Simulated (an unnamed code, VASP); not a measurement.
# ScBr3 in two plane-wave programs

Wanted: the spread between two codes on one cell, functional and k mesh. The cell is generated by rule, not measured, and may not be a known phase. The cell is taken from a series of runs on this material, whose earlier steps may have relaxed, scaled, displaced or heated it; both programs get it as it stands.

Program: the unnamed code. Level of theory: plane waves, with VASP 6.6.1 beside it; PBE. Results are calculated unless marked as measured.

## 1. Set-up

The structure is cubic, space group Pm-3m (No. 221). Conventional cell: a = 5.304 Å, b = 5.304 Å, c = 5.304 Å, α = 90.00°, β = 90.00°, γ = 90.00°. Sc has 6 Br at 2.65 Å nearest. Nearest to Br lie 2 Sc at 2.65 Å. Farther neighbours and most contacts between anions are not listed.

Structure file:

```cif
data_structure
_symmetry_space_group_name_H-M 'Pm-3m'
_symmetry_Int_Tables_number 221
_cell_length_a 5.3037
_cell_length_b 5.3037
_cell_length_c 5.3037
_cell_angle_alpha 90.000
_cell_angle_beta 90.000
_cell_angle_gamma 90.000
_cell_volume 149.19
loop_
_atom_site_label
_atom_site_type_symbol
_atom_site_symmetry_multiplicity
_atom_site_Wyckoff_symbol
_atom_site_fract_x
_atom_site_fract_y
_atom_site_fract_z
_atom_site_occupancy
Sc1 Sc 1 a 0.00000 0.00000 0.00000 1
Br1 Br 3 d 0.50000 0.00000 0.00000 1
```

## 2. VASP: relaxation of cell and atoms, PBE, pair 1

The relaxed volume is the usual yardstick between codes: in a stiff, nearly cubic crystal its relative difference is about their pressure difference at one cell divided by the bulk modulus.

Lines of VASP's logs that name or quote its potential files are left out.

File INCAR:

```
SYSTEM = ScBr3
PREC = Accurate
ENCUT = 500
EDIFF = 1E-07
NELM = 120
ISMEAR = 0
SIGMA = 0.01
LREAL = .FALSE.
ALGO = Normal
GGA = PE
NBANDS = 22
LASPH = .TRUE.
LORBIT = 11
LWAVE = .FALSE.
LCHARG = .FALSE.
ISIF = 3
IBRION = 2
NSW = 80
EDIFFG = -0.005
GGA_COMPAT = .FALSE.
NELMIN = 4
EFERMI = MIDGAP
KPAR = 2
```

File POSCAR:

```
ScBr3
1.0
    5.3036610000      0.0000000000      0.0000000000
    0.0000000000      5.3036610000      0.0000000000
    0.0000000000      0.0000000000      5.3036610000
Sc Br
1 3
Direct
    0.0000000000      0.0000000000      0.0000000000
    0.5000000943      0.0000000000      0.0000000000
    0.0000000000      0.5000000943      0.0000000000
    0.0000000000      0.0000000000      0.5000000943
```

File KPOINTS:

```
Automatic mesh
0
Gamma
6 6 6
0 0 0
```

Potentials, in the order of the species: Sc_sv and Br (PBE family, release 64).

Launch:

```
$ mpirun -np 2 vasp_std
```

Numbers of over 12 decimals in the logs are rounded to 6 here.

Log:

```text
[banner, memory and clock lines left out]
running    2 mpi-ranks, on    1 nodes
 distrk:  each k-point on    1 cores,    2 groups
 distr:  one band on    1 cores,    1 groups

 POSCAR found type information on POSCAR ScBr
 POSCAR found :  2 types and       4 ions
 LDA part: xc-table for (Slater+PW92), standard interpolation
 POSCAR, INCAR and KPOINTS ok, starting setup
 FFT: planning ... GRIDC
 FFT: planning ... GRID_SOFT
 FFT: planning ... GRID
 WAVECAR not read
 entering main loop
       N       E                     dE             d eps       ncg     rms          rms(c)
DAV:   1     0.312518736972E+03    0.31252E+03   -0.12489E+04   912   0.121E+03
DAV:   2     0.168161651541E+02   -0.29570E+03   -0.28587E+03  1096   0.337E+02
DAV:   3    -0.182709739539E+02   -0.35087E+02   -0.34367E+02  1264   0.114E+02
DAV:   4    -0.199461923621E+02   -0.16752E+01   -0.16708E+01  1196   0.283E+01
DAV:   5    -0.200156624459E+02   -0.69470E-01   -0.69455E-01  1148   0.590E+00    0.796E+00
DAV:   6    -0.175613616628E+02    0.24543E+01   -0.40801E+00  1250   0.228E+01    0.293E+00
DAV:   7    -0.174879228370E+02    0.73439E-01   -0.37056E-01  1370   0.663E+00    0.158E+00
DAV:   8    -0.175294400426E+02   -0.41517E-01   -0.28170E-01  1278   0.769E+00    0.128E+00
DAV:   9    -0.174758075311E+02    0.53633E-01   -0.11958E-01  1264   0.552E+00    0.275E-01
DAV:  10    -0.174749790107E+02    0.82852E-03   -0.38226E-03  1240   0.625E-01    0.138E-01
DAV:  11    -0.174744842692E+02    0.49474E-03   -0.88534E-04  1222   0.485E-01    0.369E-02
DAV:  12    -0.174744644026E+02    0.19867E-04   -0.65427E-05  1068   0.669E-02    0.162E-02
DAV:  13    -0.174744562992E+02    0.81033E-05   -0.20754E-05  1214   0.274E-02    0.747E-03
DAV:  14    -0.174744565598E+02   -0.26054E-06   -0.11433E-06  1314   0.129E-02    0.335E-03
DAV:  15    -0.174744568254E+02   -0.26566E-06   -0.17246E-07   804   0.788E-03    0.144E-03
DAV:  16    -0.174744567157E+02    0.10971E-06   -0.10804E-07   776   0.548E-03    0.636E-04
DAV:  17    -0.174744567306E+02   -0.14846E-07   -0.63552E-08   650   0.249E-03
   1 F= -.17474457E+02 E0= -.17474457E+02  d E =-.174745E+02
 curvature:   0.00 expect dE= 0.000E+00 dE for cont linesearch  0.000E+00
 trial: gam= 0.00000 g(F)=  0.000E+00 g(S)=  0.911E-04 ort = 0.000E+00 (trialstep = 0.100E+01)
 search vector abs. value=  0.911E-04
 bond charge predicted
       N       E                     dE             d eps       ncg     rms          rms(c)
DAV:   1    -0.174751183641E+02   -0.66165E-03   -0.16520E-02  1176   0.121E+00    0.153E-01
DAV:   2    -0.174746167883E+02    0.50158E-03   -0.84896E-04  1152   0.317E-01    0.554E-02
DAV:   3    -0.174745041588E+02    0.11263E-03   -0.34633E-04  1236   0.109E-01    0.202E-02
DAV:   4    -0.174744993882E+02    0.47706E-05   -0.11320E-05  1248   0.400E-02    0.151E-02
DAV:   5    -0.174744961657E+02    0.32226E-05   -0.12921E-06  1012   0.972E-03    0.183E-03
DAV:   6    -0.174744963815E+02   -0.21580E-06   -0.15310E-07   694   0.270E-03    0.848E-04
DAV:   7    -0.174744963792E+02    0.22487E-08   -0.27822E-08   692   0.222E-03
   2 F= -.17474496E+02 E0= -.17474496E+02  d E =-.396486E-04
 trial-energy change:   -0.000040  1 .order   -0.000041   -0.000091    0.000010
 step:   0.8966(harm=  0.9016)  dis= 0.00000  next Energy=   -17.474497 (dE=-0.402E-04)
 reached required accuracy - stopping structural energy minimisation
```

From OUTCAR (step 2):

```text
ion  position               nearest neighbor table
   1  0.000  0.000  0.000-   2 2.65   3 2.65   4 2.65   2 2.65   3 2.65   4 2.65
   2  0.500  0.000  0.000-   1 2.65   1 2.65
   3  0.000  0.500  0.000-   1 2.65   1 2.65
   4  0.000  0.000  0.500-   1 2.65   1 2.65

  LATTYP: Found a simple cubic cell.
 ALAT       =     5.3036610000

 Subroutine GETGRP returns: Found 48 space group operations
 (whereof 48 operations were pure point group operations)

The static configuration has the point symmetry O_h .

 Found     20 irreducible k-points:

   k-points           NKPTS =     20   k-points in BZ     NKDIM =     20   number of bands    NBANDS=     22

   dimension x,y,z NGX =    40 NGY =   40 NGZ =   40
   dimension x,y,z NGXF=    80 NGYF=   80 NGZF=   80

   ENCUT  =  500.0 eV  36.75 Ry    6.06 a.u.   9.67  9.67  9.67*2*pi/ulx,y,z

   NELECT =      32.0000    total number of electrons

 k-points in reciprocal lattice and weights: Automatic mesh
   0.00000000  0.00000000  0.00000000       0.005
   0.16666667  0.00000000  0.00000000       0.028
   0.33333333  0.00000000  0.00000000       0.028
   0.50000000  0.00000000  0.00000000       0.014
   0.16666667  0.16666667  0.00000000       0.056
   0.33333333  0.16666667  0.00000000       0.111
   0.50000000  0.16666667  0.00000000       0.056
   0.33333333  0.33333333  0.00000000       0.056
   0.50000000  0.33333333  0.00000000       0.056
[...]
0.50000000  0.50000000  0.33333333       0.028
   0.50000000  0.50000000  0.50000000       0.005

 average (electrostatic) potential at core
       1 -52.4968       2 -65.4403       3 -65.4403       4 -65.4403

 E-fermi :  -0.2119

 k-point     1 :       0.0000    0.0000    0.0000
  band No.  band energies     occupation
    ...
     12      -1.9365      2.00000
     13      -1.9365      2.00000
     14      -1.7196      2.00000
     15      -1.7196      2.00000
     16      -1.7196      2.00000
     17       0.7385      0.00000
     18       0.7385      0.00000
     19       0.7385      0.00000
     20       1.4335      0.00000
     21       1.4335      0.00000
    ...

 k-point     2 :       0.1667    0.0000    0.0000
  band No.  band energies     occupation
    ...
     12      -2.0851      2.00000
     13      -2.0631      2.00000
     14      -1.9754      2.00000
     15      -1.7785      2.00000
     16      -1.7785      2.00000
     17       0.7429      0.00000
     18       1.0017      0.00000
     19       1.0017      0.00000
     20       1.4341      0.00000
     21       1.7737      0.00000
    ...

 k-point     3 :       0.3333    0.0000    0.0000
  band No.  band energies     occupation
    ...
     12      -2.4369      2.00000
     13      -2.4369      2.00000
     14      -2.0508      2.00000
     15      -1.7976      2.00000
     16      -1.7976      2.00000
     17       0.7519      0.00000
     18       1.4353      0.00000
     19       1.4755      0.00000
     20       1.4755      0.00000
     21       2.1379      0.00000
    ...

  Total       -0.0054748     -0.0054748     -0.0054748     -0.0000000     -0.0000000      0.0000000
  in kB       -0.0586895     -0.0586895     -0.0586895     -0.0000000     -0.0000000      0.0000000
  external PRESSURE =      -0.0586895 kB  Pullay stress =       0.0000000 kB

  energy-cutoff  :      500.00
  volume of cell :      149.46
      direct lattice vectors                 reciprocal lattice vectors
     5.306869852 -0.000000000  0.000000000     0.188434996  0.000000000 -0.000000000
    -0.000000000  5.306869852  0.000000000     0.000000000  0.188434996  0.000000000
     0.000000000 -0.000000000  5.306869852    -0.000000000 -0.000000000  0.188434996

 POSITION                                       TOTAL-FORCE (eV/Angst)
 -----------------------------------------------------------------------------------
      0.00000      0.00000      0.00000         0.000000     -0.000000      0.000000
      2.65344     -0.00000      0.00000         0.000000     -0.000000      0.000000
     -0.00000      2.65344      0.00000         0.000000     -0.000000      0.000000
      0.00000     -0.00000      2.65344        -0.000000      0.000000      0.000000
 -----------------------------------------------------------------------------------
    total drift:                               -0.000179     -0.000179     -0.000179

  FREE ENERGIE OF THE ION-ELECTRON SYSTEM (eV)
  ---------------------------------------------------
  free  energy   TOTEN  =       -17.4744963792 eV

  energy  without entropy=      -17.4744963792  energy(sigma->0) =      -17.47449638

 reached required accuracy - stopping structural energy minimisation

 total charge
# of ion       s       p       d       tot
------------------------------------------
    1        2.167   6.133   0.911   9.210
    2        1.604   3.288   0.007   4.900
    3        1.604   3.288   0.007   4.900
    4        1.604   3.288   0.007   4.900
--------------------------------------------------
tot          6.980  15.998   0.932  23.910

[... 3 further parts left out ...]
```

CONTCAR:

```
ScBr3
   1.00000000000000
     5.3068698523482851   -0.0000000000000000    0.0000000000000000
    -0.0000000000000000    5.3068698523482851    0.0000000000000000
     0.0000000000000000   -0.0000000000000000    5.3068698523482851
  Sc              Br
     1     3
Direct
     0.0000000000000000    0.0000000000000000    0.0000000000000000
     0.5000000942999989    0.0000000000000000    0.0000000000000000
     0.0000000000000000    0.5000000942999989    0.0000000000000000
     0.0000000000000000    0.0000000000000000    0.5000000942999989
```

The run keeps the 48 symmetry operations of its start, so it cannot find a distortion of lower symmetry.

## 3. The unnamed code: relaxation of cell and atoms, PBE, pair 1

The unnamed code runs on its default PAW (the set named soft_2) files.

The same cell, functional and mesh now go to the unnamed code, which takes its cutoff from its data sets.

File input.yaml:

```yaml
crystal:
  lattice:
    - [5.303661453, 0.0, 0.0]
    - [0.0, 5.303661453, 0.0]
    - [0.0, 0.0, 5.303661453]
  atoms:
    - { symbol: Sc, position: [0.0, 0.0, 0.0] }
    - { symbol: Br, position: [0.5, 0.0, 0.0] }
    - { symbol: Br, position: [0.0, 0.5, 0.0] }
    - { symbol: Br, position: [0.0, 0.0, 0.5] }
kpoints:
  mp_grid: { grid: [6, 6, 6] }
hamiltonian:
  xc: pbe
scf:
  occupations: { method: fixed }
output:
  forces: true
  stress: true
  eigenvalues: true
relax:
  adjacent_minimum: "off"
  f_tol: 0.001
  max_steps: 60
  cell: { stress_tol: 0.01 }
```

Launch:

```
$ dft run input.yaml --threads 4 --pin off --max-ram 7168MiB --backend cpu --events-out ev --progress --plain --runs-dir out
```

Log:

```text
Engine: dft, aarch64-unknown-linux-gnu
Pseudopotentials: kind: paw
Pseudopotential: Sc, paw, valence charge 11, recommended cutoff 420 eV (normal), Sc.paw
Pseudopotential: Br, paw, valence charge 7, recommended cutoff 420 eV (normal), Br.paw
Functional definition: PBE
  parameter kappa = 0.804
  parameter beta = 0.066725
  exchange = pbe_x(kappa = kappa, mu = beta*pi^2/3)
  correlation = pbe_c(beta = beta)
Crystal: 4 atoms, lattice volume = 149.186 Å³
Basis set: ecut = 420 eV, 2945 PW (Γ), exchange–correlation on 72×72×72 points (8 copies of the dense FFT grid, shifted against one another)
Bands: 20, of which v1, the nominal top of the filled ones, is band 16 counted from 1 (15 counted from 0)
Symmetry: 48 space group operations
Space group: Pm-3m (ITA 221), of the structure as read, at distance tolerance 5.3e-5 Å
k-points: 20 of 216
Non-local potential: Sc, projectors of the file, l = 0: 3, l = 1: 2, l = 2: 3, l = 3: 1
Non-local potential: Br, projectors of the file, l = 0: 2, l = 1: 2, l = 2: 2
PAW form: soft (Blöchl's): semilocal exchange-correlation on the pseudo side does not see the compensation charge
PAW one-centre angular grid: Sc, 590 points (default); XC on 64 Gauss nodes
PAW one-centre angular grid: Br, 110 points (default); XC on 64 Gauss nodes
Initial density: superposition of atomic densities (neutral atoms: chi_scale 0, normalization atom), corrected by the library's trained network
Initial wavefunctions: pseudopotential atomic-orbital guess
Functional: x = pbe(κ = 0.804, μ = 0.219515), c = pbe(β = 0.066725)
SCF iter   1: F=—  HF=-10491.668973 eV  |F-HF|=—  |Δ(HF+E_count)|=         —  Δρ=1.45e-3  dr2=6.21e-3  ethr=1.77e-3  ⟨swp⟩=4.7  Hψ=1821  notcnv=0  defer=24
preconditioner: auto → Resta (q_TF=auto, 2.111 Å⁻¹)  ε∞=5.0  [insulator: Δε(μ)=1.838 eV  Ē_g=7.479 eV  n_scr=26 (ndim 8)  ℏωp=14.9 eV  f_vac=0.214  ε∞_Penn≈5.0  vacuum switching on, ρ_ref=4.1e-3 e/Å³]
SCF iter   2: F=—  HF=-10491.669095 eV  |F-HF|=—  |Δ(HF+E_count)|=   1.23e-4  Δρ=4.40e-4  dr2=2.23e-4  ethr=1.94e-5  ⟨swp⟩=3.0  Hψ=826  notcnv=0  defer=36
SCF iter   3: F=—  HF=-10491.669069 eV  |F-HF|=—  |Δ(HF+E_count)|=   2.69e-5  Δρ=2.05e-4  dr2=8.48e-5  ethr=6.96e-7  ⟨swp⟩=2.0  Hψ=763  notcnv=0  defer=35
SCF iter   4: F=—  HF=-10491.669204 eV  |F-HF|=—  |Δ(HF+E_count)|=   1.36e-4  Δρ=7.28e-5  dr2=1.06e-5  ethr=2.65e-7  ⟨swp⟩=2.4  Hψ=569  notcnv=0  defer=25
SCF iter   5: F=—  HF=-10491.669205 eV  |F-HF|=—  |Δ(HF+E_count)|=   1.27e-6  Δρ=1.23e-5  dr2=5.66e-7  ethr=3.30e-8  ⟨swp⟩=3.0  Hψ=779  notcnv=0  defer=37
SCF iter   6: F=-10491.669206 eV  HF=-10491.669206 eV  |F-HF|=2.48e-9  |Δ(HF+E_count)|=   1.69e-7  Δρ=2.18e-6  dr2=1.45e-8  ethr=3.13e-10  ⟨swp⟩=8.4  Hψ=2041  notcnv=0
SCF 1 converged in 6 iterations: F = -10491.669206 eV  dr2 = 1.45e-8
  greatest PAW one-centre occupation: 0.998 electrons in one spin orbital (limit 2), on the Sc atom at site 0 (counted from 0), in its partial waves of l = 0
relax step   1: F+E_penalty+E_count = -10491.66920561 eV  Δ(F+E_penalty+E_count) = +0.000e0 eV  max|allowed force component| = 3.704e-30 eV/Å  Δτ_max = 0.0000 Å  P = -0.016 GPa  Ω = 149.186 Å³  (6 SCF iters, dr2 threshold 1.00e-7 eV, accepted)
[...]
relax step   2: F+E_penalty+E_count = -10491.66921445 eV  Δ(F+E_penalty+E_count) = -8.847e-6 eV  max|allowed force component| = 5.633e-30 eV/Å  Δτ_max = 0.0000 Å  P = +0.003 GPa  Ω = 149.102 Å³  energy of the carried Pulay correction = +5.413e-6 eV  (6 SCF iters, dr2 threshold 6.21e-10 eV, accepted)
[...]
relax step   3: F+E_penalty+E_count = -10491.66921163 eV  Δ(F+E_penalty+E_count) = +2.823e-6 eV  max|allowed force component| = 9.265e-31 eV/Å  Δτ_max = 0.0000 Å  P = +0.003 GPa  Ω = 149.102 Å³  stress off target by 2.77e-3 GPa  SCF on the basis re-selected at this cell (its energy is not comparable with the rows above)  (10 SCF iters)
basis re-selected at this cell: Δ(F+E_penalty+E_count) = +2.823e-6 eV, ΔP = +0.000 GPa vs the last step (what re-selecting the basis moved, of the pressure what is left beyond the Pulay correction that the steps carried, after the strain that the cell walked since its last selection, with what the two solves' SCF thresholds leave and, on support functions, any second-order correction that the steps lacked; it is no m [...]
SCF converged after 10 iterations
Free energy (F): -10491.669212 eV
Harris-Foulkes:  -10491.669212 eV  (|F-HF|=1.82e-12)
Internal energy: -10491.669212 eV  (E = F + TS)
E sigma→0 (E₀):  -10491.669212 eV
Fermi energy:    1.064710 eV
--- Per-component energies (eV) ---
  E_band       = -347.576056
  E_kinetic    = 660.556052
  E_local      = -2340.940848  (includes V_loc(G=0)·N_el)
  E_nonlocal   = 290.458798
  E_hartree    = 815.755308
  E_xc         = -898.353576
  E_vxc        = -440.363048  (∫ρ·V_xc dr)
  E_paw        = -7693.988016  (= ΣΔE_a)
  E_vpaw       = -148.797636  (= ΣTr[D̂ρ^β])
  E_aug_tail   = 0.000009  (compensation charges beyond the density's cutoff)
  E_ewald      = -1325.156940
  E_smearing   = -0.000000  (= −TS)
  E_closure    = 0.000000  (closes the sum)
  Σ components = -10491.669212   (vs F -10491.669212, Δ=0.00e0)
--- Forces (eV/Å), atoms counted from 1 ---
  atom   1  Sc    -0.00000000    -0.00000000    -0.00000000
  atom   2  Br    -0.00000000    -0.00000000    -0.00000000
  atom   3  Br    -0.00000000    -0.00000000    -0.00000000
  atom   4  Br     0.00000000     0.00000000    -0.00000000
  max |Σ_I F_I| component: 1.55e-30 eV/Å
--- Stress (GPa, compression-positive) ---
        0.002769      -0.000000       0.000000
       -0.000000       0.002769      -0.000000
        0.000000      -0.000000       0.002769
  P = ⅓ Tr σ = 0.0028 GPa (0.028 kbar)
--- Band table (eV; the first three rows and the last of 20) ---
  k-point 0: bands = [... 12 lower, 0.2857, 0.5027, 0.5027, 0.5027, 2.9688, 2.9688, 2.9688, 3.6700]
  k-point 1: bands = [... 12 lower, 0.1586, 0.2466, 0.4438, 0.4438, 2.9733, 3.2333, 3.2333, 3.6706]
  k-point 2: bands = [... 12 lower, -0.2159, 0.1707, 0.4247, 0.4247, 2.9823, 3.6719, 3.7102, 3.7102]
  k-point 19: bands = [... 12 lower, -1.4233, 1.0647, 1.0647, 1.0647, 4.2879, 4.2879, 4.2879, 6.5159]
--- Relaxed structure (2 steps of the walk, 2 accepted, 1 SCFs on fresh bases) ---
  F+E_penalty+E_count = -10491.66921163 eV   max|allowed force component| = 9.265e-31 eV/Å   (the final SCF, on the basis selected at the relaxed cell)
  cell:  # Å, volume = 149.1019 Å³
    - [5.302668, 0, 0]
    - [0, 5.302668, 0]
    - [0, 0, 5.302668]
  atoms:
    - { symbol: Sc, position: [0, 0, 0] }
    - { symbol: Br, position: [0.5, 0, 0] }
    - { symbol: Br, position: [0, 0.5, 0] }
    - { symbol: Br, position: [0, 0, 0.5] }
```

It took 3 s on 4 threads of Arm Neoverse V2, shared host.

In the SCF lines HF is the Harris–Foulkes energy and dr2 the Hartree energy of the density residual, in eV; the loop may stop once dr2 is under the threshold and the program's other checks hold. Hψ counts applications of the Hamiltonian.

## 4. Differences

Known differences besides the potentials themselves: fixed occupations in the unnamed code, narrow Gaussian smearing in VASP; the cutoff is 420 eV in the unnamed code and 500 eV in VASP; the unnamed code adds a Pulay correction to the stress that steers its cell, VASP none. Total energies have different zeros and are not compared.

Compared:

| quantity | unnamed code | VASP | difference |
| --- | --- | --- | --- |
| volume (Å³) | 149.10 | 149.46 | -0.24 % |
| edge a after relaxation, in the typed setting (Å) | 5.303 | 5.307 | -0.08 % |

(Continued in part 2 of 2.)

[Lines on the potential files, build, host, timing and source positions are cut from VASP's logs without a mark.]

[Logs are printed without paths, hosts, clocks, repeated set-up lines and the standing remarks that a program may print on its own settings, such as how far it seeks lower states.]

[Hosts, paths, dates, database ids (printed as entryN), source tags and the programs' standing remarks are cut or masked in the printed files.]

[VASP runs that did not converge can be left out without a line of their own.]
